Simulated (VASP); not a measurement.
Data:

```xyz
6
Lattice="4.8090 0.0000 0.0000 0.0000 4.8090 0.0000 0.0000 0.0000 3.1994" Properties=species:S:1:pos:R:3 pbc="T T T"
Hf     0.0000     0.0000     0.0000
Hf     2.4045     2.4045     1.5997
O      0.9372     3.8718     1.5997
O      3.8718     0.9372     1.5997
O      3.3417     3.3417     0.0000
O      1.4673     1.4673     0.0000
```

The numbers are results of PBEsol GGA with spin-orbit coupling, VASP's PBE PAW potentials (set 64) (plane waves; VASP), not measurements. Settings: 520 eV cut-off, 4×4×6 Γ-centred mesh, Gaussian smearing of 0.050 eV, potentials Hf_pv O.

The job: HfO$_{2}$ (space group P4_2/mnm), 6 atoms, PBEsol+SOC, static run followed by bands along nine high-symmetry lines (5 k-points each), 520 eV, 4×4×6 Γ-centred mesh. Roughly how much core time does it take on a busy server core?

About 4 core-minutes (one run on a shared machine, a rough figure). It had 24 irreducible k-points, 52 bands, up to 4048 plane waves and 14 electronic steps.

The structure comes from a computed database's HfO2 entry (P4_2/mnm); how it stands against other phases isn't given here. It was relaxed first.
